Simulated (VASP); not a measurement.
Write the native input for VASP 6.6.1 that does the following.

* Task: single point
* Functional: r2SCAN
* Potentials or basis: VASP PAW PBE potentials, release 64 (Ac, N)
* Cutoff: 520 eV
* k mesh: 10 × 10 × 10
* Occupations: gaussian, width 0.05 eV
* Spin: no spin polarisation
* Dipole correction: no
* Further INCAR settings: ALGO = Normal; EDIFF = 1e-06; NBANDS = 15

AcN:

```
Ac N
1.0
     0.00000    2.91670    2.91670
     2.91670    0.00000    2.91670
     2.91670    2.91670    0.00000
Ac N
1 1
Direct
  0.00000 0.00000 0.00000
  0.25000 0.25000 0.25000
```

The cell comes from a database or a generator and needn't be the stable form of this composition.

These files were run (other wordings do the same):

POSCAR

```
AcN
1.0
    0.0000000000      2.9166987831      2.9166987831
    2.9166987831      0.0000000000      2.9166987831
    2.9166987831      2.9166987831      0.0000000000
Ac N
1 1
Direct
    0.0000000000      0.0000000000      0.0000000000
    0.2500000000      0.2500000000      0.2500000000
```

INCAR.step1

```
PREC = Accurate
ENCUT = 520
ISMEAR = 0
SIGMA = 0.05
LREAL = F
LASPH = T
NELM = 60
NBANDS = 15
GGA = PE
ALGO = Normal
EDIFF = 1E-4
LWAVE = T
LCHARG = F
```

INCAR.step2

```
PREC = Accurate
ENCUT = 520
EDIFF = 1E-6
ISMEAR = 0
SIGMA = 0.05
LREAL = F
LASPH = T
NELM = 60
ALGO = Normal
ISIF = 2
LWAVE = F
LCHARG = F
METAGGA = R2SCAN
LMIXTAU = T
NBANDS = 15
ISTART = 1
```

KPOINTS

```
Automatic mesh
0
Gamma
  10 10 10
```

Potentials or basis: VASP PAW PBE potentials, release 64 (Ac, N).

Command:

```console
$ cat potpaw_PBE.64/Ac/POTCAR potpaw_PBE.64/N/POTCAR > POTCAR
$ cp INCAR.step1 INCAR
$ mpirun -np 1 vasp_std > vasp.out
$ cp INCAR.step2 INCAR
$ mpirun -np 1 vasp_std > vasp.out
```

Results of the run:

```yaml
Pressure: -0.1 GPa
Band_gap_on_the_k_mesh: 0.53 eV, indirect (least direct gap 2.48 eV)
```

Caveat: the PAW data sets were made with another functional, which shifts forces and pressure a little; spin-orbit coupling is left out, which moves the levels of the heavy elements.

Run time: 94 s on 1 thread of Intel(R) Xeon(R) 6975P-C (Granite Rapids) (shared host), peak memory 0.21 GiB.
